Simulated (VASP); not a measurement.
All values below come from PBEsol GGA, VASP's PBE PAW potentials (set 64) (plane waves; VASP).

A VASP calculation is set up with these files.

### POSCAR
```
GaP
1.0
  3.7697180250   0.0000000000   0.0000000000
  0.0000000000   3.7697180250   0.0000000000
  0.0000000000   0.0000000000   5.5243204097
Ga P
2 2
Cartesian
  0.0000000000   0.0000000000   0.0000000000
  1.8848590125   1.8848590125   2.7621602048
  1.8848590125   0.0000000000   1.3810801024
  0.0000000000   1.8848590125   4.1432403073
```

### KPOINTS
```
Automatic mesh
0
Gamma
6 6 4
0 0 0
```

### INCAR
```
SYSTEM = GaP
PREC = Accurate; ENCUT = 500; LREAL = .FALSE.
LASPH = .TRUE.
EDIFF = 1E-6; NELM = 100; ALGO = Normal
LMAXMIX = 4
ISMEAR = 0; SIGMA = 0.05
GGA = PS
IBRION = 2; NSW = 30; ISIF = 3
EDIFFG = -0.01
LWAVE = .FALSE.; LCHARG = .FALSE.
LATTICE_CONSTRAINTS = .FALSE. .FALSE. .TRUE.
```

POTCAR, in this order: Ga_d P (PBE.64 set). Program: vasp_std.

The resulting files:

File OSZICAR:
```
       N       E                     dE             d eps       ncg     rms          rms(c)
DAV:   1     0.228813785384E+03    0.22881E+03   -0.17617E+04  1390   0.239E+03
DAV:   2     0.541724931222E+01   -0.22340E+03   -0.21846E+03  1422   0.462E+02
DAV:   3    -0.195724272520E+02   -0.24990E+02   -0.24592E+02  1548   0.128E+02
DAV:   4    -0.203855030119E+02   -0.81308E+00   -0.81136E+00  1714   0.240E+01
DAV:   5    -0.204022036901E+02   -0.16701E-01   -0.16698E-01  1684   0.310E+00    0.607E+00
DAV:   6    -0.198893213506E+02    0.51288E+00   -0.10108E+00  1908   0.172E+01    0.367E+00
DAV:   7    -0.198089325041E+02    0.80389E-01   -0.41581E-01  1556   0.416E+00    0.139E+00
DAV:   8    -0.198050027655E+02    0.39297E-02   -0.72155E-02  1650   0.397E+00    0.271E-01
DAV:   9    -0.198046588249E+02    0.34394E-03   -0.90721E-03  1620   0.194E+00    0.713E-02
DAV:  10    -0.198046894313E+02   -0.30606E-04   -0.10347E-03  1676   0.355E-01    0.376E-02
DAV:  11    -0.198047479148E+02   -0.58483E-04   -0.23885E-04  1668   0.159E-01    0.253E-02
DAV:  12    -0.198047437346E+02    0.41802E-05   -0.38301E-05  1550   0.564E-02    0.213E-02
DAV:  13    -0.198047437539E+02   -0.19246E-07   -0.99833E-07  1114   0.113E-02
   1 F= -.19804744E+02 E0= -.19804744E+02  d E =-.198047E+02
```

**OUTCAR**
```
------------------------ aborting loop because EDIFF is reached ----------------------------------------
  FORCE on cell =-STRESS in cart. coord.  units (eV):
  Direction    XX          YY          ZZ          XY          YZ          ZX
  --------------------------------------------------------------------------------------
  Total        1.4800521      1.4800521     -0.0114217      0.0000000      0.0000000      0.0000000
  in kB       30.2058447     30.2058447     -0.2331017      0.0000000      0.0000000      0.0000000
  external PRESSURE =      20.0595292 kB  Pullay stress =       0.0000000 kB
  volume of cell :       78.50
      direct lattice vectors                 reciprocal lattice vectors
     3.769718025  0.000000000  0.000000000     0.265271830  0.000000000  0.000000000
     0.000000000  3.769718025  0.000000000     0.000000000  0.265271830  0.000000000
     0.000000000  0.000000000  5.524320410     0.000000000  0.000000000  0.181017741
  FREE ENERGIE OF THE ION-ELECTRON SYSTEM (eV)
  ---------------------------------------------------
  free  energy   TOTEN  =       -19.8047437539 eV

  energy  without entropy=      -19.8047437539  energy(sigma->0) =      -19.80474375

 reached required accuracy - stopping structural energy minimisation
```
(Selected blocks of OUTCAR.)

The compound is GaP in the zinc blende structure. This cell is a film held at an in-plane strain of -2 % and -2 %.
